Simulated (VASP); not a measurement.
**A VASP 6.6.1 single-point calculation on SiGe**

INCAR

```
NELM = 120
IBRION = -1
PREC = Accurate
LREAL = .FALSE.
ISIF = 2
ISMEAR = -1
NBANDS = 16
LCHARG = .FALSE.
LASPH = .TRUE.
EDIFF = 1E-7
IMIX = 1
LWAVE = .FALSE.
AMIX = 0.1
SIGMA = 0.02
NSW = 0
ENCUT = 200
GGA = PE
```

KPOINTS

```
KPOINTS created by Atomic Simulation Environment
0
Gamma
8 8 8
0 0 0
```

POSCAR

```
Ge Si
 1.0000000000000000
     0.0000000000000000    2.7723312756000000    2.7723312756000000
     2.8629865083000001    0.0000000000000000    2.7723312756000000
     2.8629865083000001    2.7723312756000000    0.0000000000000000
 Ge  Si
   1   1
Cartesian
  0.0000000000000000  0.0000000000000000  0.0000000000000000
  1.4314932541500003  1.3861656378000000  1.3861656378000000
```

The recommended PBE PAW datasets give the neutral cell 18 valence electrons.

Command

```
mpirun -np 1 vasp_std
```

**Question.** Predict the outcome of this run.

**Answer.** It converged. Results: gap between bands v and c on the k mesh 0.47 eV; least direct gap on the k mesh 1.15 eV; pressure -74.8 GPa. Band v is the last that the valence electrons fill when counted band by band, and c is the next.

OSZICAR

```
N       E                     dE             d eps       ncg     rms          rms(c)
DAV:   1     0.625790402773E+02    0.62579E+02   -0.59853E+03  1952   0.915E+02
DAV:   2    -0.404317664304E+01   -0.66622E+02   -0.64950E+02  2232   0.227E+02
DAV:   3    -0.831308102433E+01   -0.42699E+01   -0.42667E+01  2264   0.485E+01
DAV:   4    -0.834637201043E+01   -0.33291E-01   -0.33290E-01  2448   0.449E+00
DAV:   5    -0.834665749609E+01   -0.28549E-03   -0.28549E-03  2240   0.371E-01    0.509E+00
DAV:   6    -0.827348316912E+01    0.73174E-01   -0.16541E-02  2504   0.169E+00    0.453E+00
DAV:   7    -0.822317882940E+01    0.50304E-01   -0.11654E-02  2536   0.139E+00    0.405E+00
DAV:   8    -0.818579464707E+01    0.37384E-01   -0.75412E-03  2592   0.114E+00    0.362E+00
DAV:   9    -0.815775940849E+01    0.28035E-01   -0.52202E-03  2576   0.933E-01    0.324E+00
DAV:  10    -0.813659839579E+01    0.21161E-01   -0.36215E-03  2584   0.770E-01    0.290E+00
...
DAV:  69    -0.806811312945E+01   -0.30940E-06   -0.24994E-08  1456   0.776E-04    0.556E-03
DAV:  70    -0.806811339551E+01   -0.26606E-06   -0.21369E-08  1376   0.716E-04    0.504E-03
DAV:  71    -0.806811362459E+01   -0.22908E-06   -0.18294E-08  1424   0.659E-04    0.457E-03
DAV:  72    -0.806811382241E+01   -0.19782E-06   -0.15628E-08  1184   0.608E-04    0.414E-03
DAV:  73    -0.806811399168E+01   -0.16927E-06   -0.13411E-08  1256   0.561E-04    0.375E-03
DAV:  74    -0.806811413699E+01   -0.14531E-06   -0.11454E-08  1112   0.517E-04    0.341E-03
DAV:  75    -0.806811426078E+01   -0.12380E-06   -0.98123E-09  1024   0.477E-04    0.309E-03
DAV:  76    -0.806811436748E+01   -0.10670E-06   -0.83948E-09  1104   0.439E-04    0.281E-03
DAV:  77    -0.806811445878E+01   -0.91296E-07   -0.71776E-09  1056   0.405E-04
   1 F= -.80681145E+01 E0= -.80681144E+01  d E =-.445779E-07
```

Standard output (part)

```
POSCAR found type information on POSCAR GeSi
 POSCAR found :  2 types and       2 ions
 LDA part: xc-table for (Slater+PW92), standard interpolation
 POSCAR, INCAR and KPOINTS ok, starting setup
 WAVECAR not read
 entering main loop
```

These settings aren't sound, so the numbers aren't properties of the crystal.

On sound settings PBE gives a gap of 0.47 eV on its mesh and a pressure of -0.3 GPa for the intended cell.

Run time: the VASP run behind this (2 atoms in its input) took 61 s of wall time on one MPI rank of Intel Xeon Platinum 8488C. The host was shared with other jobs.
